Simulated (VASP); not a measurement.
These are PBE GGA, VASP's PBE PAW potentials (set 64) (plane waves; VASP) values and carry that method's errors.

VASP input:

### KPOINTS
```
Automatic mesh
0
Gamma
6 6 6
0 0 0
```

POSCAR:
```
SiC
1
    0.0000000000     2.1800000000     2.1800000000
    2.1800000000     0.0000000000     2.1800000000
    2.1800000000     2.1800000000     0.0000000000
Si C
1 1
Direct
  0.0000000000   0.0000000000   0.0000000000
  0.2500000000   0.2500000000   0.2500000000
```

### INCAR
```
! general
SYSTEM   =  SiC
PREC     =  Normal
ENCUT    =  500   ! plane-wave cut-off (eV)
LREAL    =  F
LASPH    =  T
NBANDS   =  128

! electronic loop
EDIFF    =  1E-8
NELM     =  1
ALGO     =  Exact

! smearing
ISMEAR   =  0   ! Gaussian
SIGMA    =  0.01

! functional
GGA      =  PE

! output
LWAVE    =  T
LCHARG   =  F

! other
LOPTICS  =  T
```

POTCAR, in this order: Si_GW C_GW_new (PBE.64 set). Program: vasp_std. Read from the step before: WAVECAR.

The run wrote:

File OSZICAR:
```
       N       E                     dE             d eps       ncg     rms          rms(c)
DIA:   1    -0.150352066155E+02   -0.15035E+02    0.00000E+00     0   0.000E+00
   1 F= -.15035207E+02 E0= -.15035207E+02  d E =0.000000E+00
 imaginary and real dielectric function
```

File OUTCAR:
```


 plasma frequency squared (from intraband transitions) (eV^2)
  --------------------------------------------------------------------------------------
       0.000       0.000       0.000
       0.000       0.000       0.000
       0.000       0.000       0.000

 plasma frequency squared (from interband transitions, int dw w eps(2)(w)) (eV^2)
  --------------------------------------------------------------------------------------
     543.743       0.000       0.000       0.000       0.000      -0.000
       0.000      -0.000     543.743       0.000       0.000       0.000
       0.000       0.000       0.000      -0.000     543.743       0.000
```
(Selected blocks of OUTCAR.)

### OUTCAR
```
 val. band max:        8.5636435605   @ k =   0.0000   0.0000   0.0000

 cond. band min:       9.9115170165   @ k =   0.5000   0.5000   0.0000



 k-point     1 :       0.0000    0.0000    0.0000
  band No.  band energies     occupation
      1      -6.8377      2.00000
      2       8.5636      2.00000
      3       8.5636      2.00000
      4       8.5636      2.00000
      5      14.7811      0.00000
      6      15.8461      0.00000
      7      15.8461      0.00000
      8      15.8461      0.00000
      9      23.0383      0.00000
     10      23.0383      0.00000
     11      24.9984      0.00000
     12      25.8120      0.00000
     13      25.8120      0.00000
     14      25.8120      0.00000
     15      32.0504      0.00000
     16      42.1566      0.00000
     17      42.1566      0.00000
     18      42.1566      0.00000
     19      50.0403      0.00000
     20      50.0403      0.00000
     21      50.0403      0.00000
     22      51.3104      0.00000
     23      51.3104      0.00000
     24      55.9130      0.00000
     25      55.9130      0.00000
     26      55.9130      0.00000
     27      68.0376      0.00000
     28      68.4938      0.00000
     29      68.4938      0.00000
     30      68.4938      0.00000
     31      70.6851      0.00000
     32      70.6851      0.00000
     33      71.0966      0.00000
     34      71.0966      0.00000
     35      71.0966      0.00000
     36      77.8705      0.00000
     37      77.8705      0.00000
     38      78.1737      0.00000
     39      79.1183      0.00000
     40      79.1183      0.00000
     41      79.1183      0.00000
     42      80.4958      0.00000
     43      80.4958      0.00000
     44      80.4958      0.00000
     45      81.5964      0.00000
     46      81.5964      0.00000
     47      81.5964      0.00000
     48      81.6594      0.00000
     49      81.6594      0.00000
     50      81.6594      0.00000
     51      87.2553      0.00000
     52      87.2553      0.00000
...
```

This step diagonalises the Hamiltonian once, starting from the orbitals of the step before, to get many empty bands.

The compound is SiC in the zinc blende structure. The cell was not relaxed at this level.
